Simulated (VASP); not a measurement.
# NbSeS in VASP: notebook, part 2 of 2

VASP 6.6.1.

**3. Single point, PBE+D3(BJ)**

This run uses another cell than the first one, of 117.21 Å³/atom, 1.115 times its volume.

The input, INCAR:

```
ALGO     = Normal         # electronic algorithm
DIPOL    = 0.5 0.5 0.500
EDIFF    = 1E-6           # SCF threshold, eV
ENCUT    = 520            # plane-wave cutoff, eV
GGA      = PE             # functional
IDIPOL   = 3            
ISIF     = 2              # what is computed and relaxed
ISMEAR   = 0              # smearing method
IVDW     = 12             # dispersion correction
LASPH    = T              # aspherical terms in the spheres
LCHARG   = F              # write CHGCAR
LDIPOL   = T            
LREAL    = F              # projectors in reciprocal space
LWAVE    = F              # write WAVECAR
NBANDS   = 20             # bands
NELM     = 100            # most SCF steps
PREC     = Accurate       # precision mode
SIGMA    = 0.1            # smearing width, eV
```

The input, KPOINTS:

```
k-points
0
Gamma
  6 6 1
```

The input, POSCAR:

```
NbSeS
1.0
    3.5621038400      0.0000000000      0.0000000000
   -1.7810519200      3.0848724164      0.0000000000
    0.0000000000      0.0000000000     32.0000000000
Nb S Se
1 1 1
Direct
    0.0000000000      0.0000000000      0.5000000000
    0.3333333333      0.6666666667      0.5522528236
    0.3333333333      0.6666666667      0.4477471764
```

Potentials or basis: VASP PAW PBE potentials, release 64 (Nb_sv, S, Se).

The run is started by

```sh
> cat potpaw_PBE.64/Nb_sv/POTCAR potpaw_PBE.64/S/POTCAR potpaw_PBE.64/Se/POTCAR > POTCAR
> mpirun -np 1 vasp_std > vasp.out
```

OUTCAR:

```text
EDIFF = 1E-6
   ENCUT = 520
   GGA = PE
   ISIF = 2
   ISMEAR = 0
   IVDW = 12
   LASPH = T
   LREAL = F
   NELM = 100
   PREC = Accurate
 IVDW          = 12

 ion  position               nearest neighbor table
   1  0.000  0.000  0.500-   2 2.65   3 2.65   2 2.65   3 2.65   2 2.65   3 2.65
   2  0.333  0.667  0.552-   1 2.65   1 2.65   1 2.65
   3  0.333  0.667  0.448-   1 2.65   1 2.65   1 2.65

  LATTYP: Found a hexagonal cell.
 ALAT       =     3.5621038400
 C/A-ratio  =     8.9834551258

  Lattice vectors:

 A1 = (   3.5621038400,   0.0000000000,   0.0000000000)
 A2 = (  -1.7810519200,   3.0848724164,   0.0000000000)
 A3 = (   0.0000000000,   0.0000000000,  32.0000000000)

Analysis of symmetry for initial positions (statically):
=====================================================================
 Subroutine PRICEL returns:
 Original cell was already a primitive cell.

 Routine SETGRP: Setting up the symmetry group for a
 hexagonal supercell.

 Subroutine GETGRP returns: Found  6 space group operations
 (whereof  6 operations were pure point group operations)
 out of a pool of 24 trial point group operations.

The static configuration has the point symmetry C_3v.

Analysis of symmetry for dynamics (positions and initial velocities):
=====================================================================
 Subroutine PRICEL returns:
 Original cell was already a primitive cell.

 Routine SETGRP: Setting up the symmetry group for a
 hexagonal supercell.

 Subroutine GETGRP returns: Found  6 space group operations
 (whereof  6 operations were pure point group operations)
 out of a pool of 24 trial point group operations.

The dynamic configuration has the point symmetry C_3v.

 Subroutine INISYM returns: Found  6 space group operations
 (whereof  6 operations are pure point group operations),
 and found     1 'primitive' translations

----------------------------------------------------------------------------------------

                                     Primitive cell

  volume of cell :     351.6363

  direct lattice vectors                    reciprocal lattice vectors
     3.562103840  0.000000000  0.000000000     0.280732973  0.162081257  0.000000000
    -1.781051920  3.084872416  0.000000000     0.000000000  0.324162515  0.000000000
     0.000000000  0.000000000 32.000000000     0.000000000  0.000000000  0.031250000

  length of vectors
     3.562103840  3.562103840 32.000000000     0.324162515  0.324162515  0.031250000

  position of ions in fractional coordinates (direct lattice)
     0.000000000  0.000000000  0.500000000
     0.333333333  0.666666667  0.552252824
     0.333333333  0.666666667  0.447747176

  ion indices of the primitive-cell ions
   primitive index   ion index
                 1           1
                 2           2
                 3           3

----------------------------------------------------------------------------------------

 KPOINTS: k-points

Automatic generation of k-mesh.
 Grid dimensions read from file:
 generate k-points for:    6    6    1

 Generating k-lattice:

  Cartesian coordinates                     Fractional coordinates (reciprocal lattice)
     0.046788829  0.027013543  0.000000000     0.166666667  0.000000000  0.000000000
     0.000000000  0.054027086  0.000000000     0.000000000  0.166666667  0.000000000
     0.000000000  0.000000000  0.031250000     0.000000000  0.000000000  1.000000000

  Length of vectors
     0.054027086  0.054027086  0.031250000

  Shift w.r.t. Gamma in fractional coordinates (k-lattice)
     0.000000000  0.000000000  0.000000000

 Subroutine IBZKPT returns following result:
 ===========================================

 Found      7 irreducible k-points:

 Following reciprocal coordinates:
            Coordinates               Weight
  0.000000  0.000000  0.000000      1.000000
  0.166667  0.000000  0.000000      6.000000
  0.333333  0.000000  0.000000      6.000000
  0.500000  0.000000  0.000000      3.000000
  0.166667  0.166667  0.000000      6.000000
  0.333333  0.166667  0.000000     12.000000
  0.333333  0.333333  0.000000      2.000000
   k-points           NKPTS =      7   k-points in BZ     NKDIM =      7   number of bands    NBANDS=     20
   number of dos      NEDOS =    301   number of ions     NIONS =      3
   total plane-waves  NPLWV = 188160
   dimension x,y,z NGX =    28 NGY =   28 NGZ =  240
   dimension x,y,z NGXF=    56 NGYF=   56 NGZF=  480
   ions per type =               1   1   1
   NGX,Y,Z   is equivalent  to a cutoff of  13.07, 13.07, 12.47 a.u.
   NGXF,Y,Z  is equivalent  to a cutoff of  26.14, 26.14, 24.94 a.u.
 SYSTEM =  unknown system
   PREC   = accura    normal or accurate (medium, high low for compatibility)
   ISTART =      0    job   : 0-new  1-cont  2-samecut
   ICHARG =      2    charge: 1-file 2-atom 10-const
   ISPIN  =      1    spin polarized calculation?
   LNONCOLLINEAR =      F non collinear calculations
   LSORBIT =      F    spin-orbit coupling
   LASPH  =      T    aspherical Exc in radial PAW
   ENCUT  =  520.0 eV  38.22 Ry    6.18 a.u.   6.62  6.62 59.50*2*pi/ulx,y,z
   NELM   =    100;   NELMIN=  2; NELMDL= -5     # of ELM steps
   EDIFF  = 0.1E-05   stopping-criterion for ELM
   LREAL  =      F    real-space projection
   EDIFFG = 0.1E-04   stopping-criterion for IOM
   NSW    =      0    number of steps for IOM
   IBRION =     -1    ionic relax: 0-MD 1-quasi-New 2-CG
   NFREE  =      0    steps in history (QN), initial steepest desc. (CG)
   ISIF   =      2    stress and relaxation
   ISYM   =      2    0-nonsym 1-usesym 2-fastsym
   POTIM  = 0.5000    time-step for ionic-motion
   TEBEG  =    0.0;   TEEND  =   0.0 temperature during run
   PSTRESS=    0.0 pullay stress
   NELECT =      25.0000    total number of electrons
   NUPDOWN=      -1.0000    fix difference up-down
   EMIN   =  10.00;   EMAX   =-10.00  energy-range for DOS
   EFERMI =   0.00;   METHOD = LEGACY
   ISMEAR =     0;   SIGMA  =   0.10  broadening in eV -4-tet -1-fermi 0-gaus
   EFERMI_NEDOS =   21; number of points for ismear=-14 and -15
   IALGO  =     38    algorithm
   IMIX   =      4    mixing-type and parameters
     AMIX     =   0.40;   BMIX     =  1.00
     AMIX_MAG =   1.60;   BMIX_MAG =  1.00
  volume/ion in A,a.u.               =     117.21       790.99
  Fermi-wavevector in a.u.,A,eV,Ry     =   0.678199  1.281610  6.258046  0.459953
  Thomas-Fermi vector in A             =   1.756032
   LORBIT       =      0    0 simple, 1 ext, 2 COOP (PROOUT), +10 PAW based schemes
   GGA     = PE    functional components
   LHFCALC =     F    Hartree Fock is set to
   AEXX    =    0.0000 exact exchange contribution
   IVDW    =    12    specifies the selected vdW correction
   LEPSILON=     F    determine dielectric tensor
   LRPA    =     F    only Hartree local field effects (RPA)
 non-spin polarized calculation
 Gauss-broadening in eV      SIGMA  =   0.10
  energy-cutoff  :      520.00
  volume of cell :      351.64
 maximum number of plane-waves:      9551
 NGX is ok and might be reduce to    28
   NGX = 13   NGY = 13   NGZ =119

 number of electron      25.0000000 magnetization

 dipolmoment           0.000000      0.000000      0.040719 electrons x Angstroem

 Free energy of the ion-electron system (eV)
  ---------------------------------------------------
  ext. energy  EPLUGINS =         0.00000000
  ---------------------------------------------------
  free energy    TOTEN  =       -20.34215214 eV

  energy without entropy =      -20.31925791  energy(sigma->0) =      -20.33070503

 E-fermi :  -3.7805     XC(G=0):  -2.2842

 val. band max:       -3.8678085907   @ k =   0.1667   0.1667   0.0000
 cond. band min:      -3.7477208372   @ k =   0.3333   0.1667   0.0000
 fundamental gap:      0.1200877535
 Fermi energy:        -3.7804815531

 k-point     1 :       0.0000    0.0000    0.0000
  band No.  band energies     occupation
      1     -59.1525      2.00000
      2     -35.1323      2.00000
      3     -35.0934      2.00000
      4     -35.0934      2.00000
      5     -16.9133      2.00000
      6     -15.7571      2.00000
[... 150 lines left out ...]
     19       3.1776      0.00000
     20       5.2332      0.00000

------------------------ aborting loop because EDIFF is reached ----------------------------------------

 vacuum level on the upper side and lower side of the slab       (xc-potential included)         0.323        -0.337

 Edisp (eV)   -0.85142

 E8    (eV) :    -0.3880

  FORCE on cell =-STRESS in cart. coord.  units (eV):
  Direction    XX          YY          ZZ          XY          YZ          ZX
  --------------------------------------------------------------------------------------
  -------------------------------------------------------------------------------------
  Total      -5.34425    -5.34425    -4.27913    -0.00000     0.00000     0.00000
  in kB     -24.35028   -24.35028   -19.49722    -0.00000     0.00000     0.00000
  external pressure =      -22.73 kB  Pullay stress =        0.00 kB

 VOLUME and BASIS-vectors are now :
 -----------------------------------------------------------------------------
  energy-cutoff  :      520.00
  volume of cell :      351.64
      direct lattice vectors                 reciprocal lattice vectors
     3.562103840  0.000000000  0.000000000     0.280732973  0.162081257  0.000000000
    -1.781051920  3.084872416  0.000000000     0.000000000  0.324162515  0.000000000
     0.000000000  0.000000000 32.000000000     0.000000000  0.000000000  0.031250000

 POSITION                                       TOTAL-FORCE (eV/Angst)
 -----------------------------------------------------------------------------------
      0.00000      0.00000     16.00000         0.000000      0.000000      1.673747
     -0.00000      2.05658     17.67209         0.000000      0.000000     -2.110267
     -0.00000      2.05658     14.32791        -0.000000     -0.000000      0.436520
 -----------------------------------------------------------------------------------
    total drift:                                0.000000     -0.000000     -0.000156

  FREE ENERGIE OF THE ION-ELECTRON SYSTEM (eV)
  ---------------------------------------------------
  free  energy   TOTEN  =       -21.1935696821 eV

  energy  without entropy=      -21.1706754490  energy(sigma->0) =      -21.18212257

 vacuum level on the upper side and lower side of the slab         2.419         1.748
```

Wall time 72 s (1 thread of AMD EPYC 9R45 (Zen 5), shared host); peak memory 0.45 GiB.

What came out:

* Free energy: -21.1936 eV
* Largest force: 2.110 eV/Å
* Band gap on the k mesh: none (metal or under the smearing width)
* Dispersion energy per atom: -0.284 eV

Forces on the atoms (eV/Å):
```
Nb   0.000  0.000  1.674
S    0.000  0.000 -2.110
Se   0.000  0.000  0.437
```

Levels at points of the mesh, in eV from the Fermi level:
```tsv
k point	band 10	band 11	band 12	band 13	band 14	band 15
(0.00, 0.00, 0.00)	-1.17	-1.07	-1.07	0.72	2.35	2.35
(0.50, 0.00, 0.00)	-2.35	-1.30	-0.98	-0.11	2.21	2.56
```

**4. Single point, PBE+D3(BJ)**

This run uses another cell than the first one, of 117.21 Å³/atom, 1.115 times its volume.

The input, INCAR:

```
SYSTEM = NbSeS
  PREC = Accurate
  ENCUT = 520
  EDIFF = 1E-7
  ISMEAR = 0
  SIGMA = 0.1
  LREAL = .FALSE.
  LASPH = .TRUE.
  NELM = 100
  ALGO = Normal
  ISIF = 2
  LWAVE = .FALSE.
  LCHARG = .FALSE.
  LDIPOL = .TRUE.
  IDIPOL = 3
  DIPOL = 0.5 0.5 0.500
  GGA = PE
  IVDW = 12
  NBANDS = 20
```

The input, KPOINTS:

```
regular mesh
0
G
  6 6 1
  0 0 0
```

POSCAR is that of step 3.

Potentials or basis: VASP PAW PBE potentials, release 64 (Nb_sv, S, Se).

The run is started by

```sh
> cat potpaw_PBE.64/Nb_sv/POTCAR potpaw_PBE.64/S/POTCAR potpaw_PBE.64/Se/POTCAR > POTCAR
> mpirun -np 1 vasp_std > vasp.out
```

OUTCAR:

```text
SYSTEM = NbSeS
   PREC = Accurate
   ENCUT = 520
   EDIFF = 1E-7
   ISMEAR = 0
   LREAL = .FALSE.
   LASPH = .TRUE.
   NELM = 100
   ISIF = 2
   GGA = PE
   IVDW = 12
 IVDW          = 12

 ion  position               nearest neighbor table
   1  0.000  0.000  0.500-   2 2.65   3 2.65   2 2.65   3 2.65   2 2.65   3 2.65
   2  0.333  0.667  0.552-   1 2.65   1 2.65   1 2.65
   3  0.333  0.667  0.448-   1 2.65   1 2.65   1 2.65

  LATTYP: Found a hexagonal cell.
 ALAT       =     3.5621038400
 C/A-ratio  =     8.9834551258

  Lattice vectors:

[... 344 lines left out ...]
  --------------------------------------------------------------------------------------
  -------------------------------------------------------------------------------------
  Total      -5.34433    -5.34433    -4.27931    -0.00000     0.00000     0.00000
  in kB     -24.35061   -24.35061   -19.49803    -0.00000     0.00000     0.00000
  external pressure =      -22.73 kB  Pullay stress =        0.00 kB

 VOLUME and BASIS-vectors are now :
 -----------------------------------------------------------------------------
  energy-cutoff  :      520.00
  volume of cell :      351.64
      direct lattice vectors                 reciprocal lattice vectors
     3.562103840  0.000000000  0.000000000     0.280732973  0.162081257  0.000000000
    -1.781051920  3.084872416  0.000000000     0.000000000  0.324162515  0.000000000
     0.000000000  0.000000000 32.000000000     0.000000000  0.000000000  0.031250000

 POSITION                                       TOTAL-FORCE (eV/Angst)
 -----------------------------------------------------------------------------------
      0.00000      0.00000     16.00000        -0.000000      0.000000      1.673749
     -0.00000      2.05658     17.67209        -0.000000     -0.000000     -2.110258
     -0.00000      2.05658     14.32791         0.000000     -0.000000      0.436508
 -----------------------------------------------------------------------------------
    total drift:                                0.000000     -0.000000     -0.000118

  FREE ENERGIE OF THE ION-ELECTRON SYSTEM (eV)
  ---------------------------------------------------
  free  energy   TOTEN  =       -21.1935703884 eV

  energy  without entropy=      -21.1706761520  energy(sigma->0) =      -21.18212327

 vacuum level on the upper side and lower side of the slab         2.415         1.745
```

Run time: 79 s. Hardware: 1 thread of AMD EPYC 9R45 (Zen 5), shared host; peak memory 0.44 GiB.

What came out:

* Free energy: -21.1936 eV
* Largest force: 2.110 eV/Å
* Band gap on the k mesh: none (metal or under the smearing width)
* Dispersion energy per atom: -0.284 eV

Forces on the atoms (eV/Å):
```
Nb   0.000  0.000  1.674
S    0.000  0.000 -2.110
Se   0.000  0.000  0.437
```
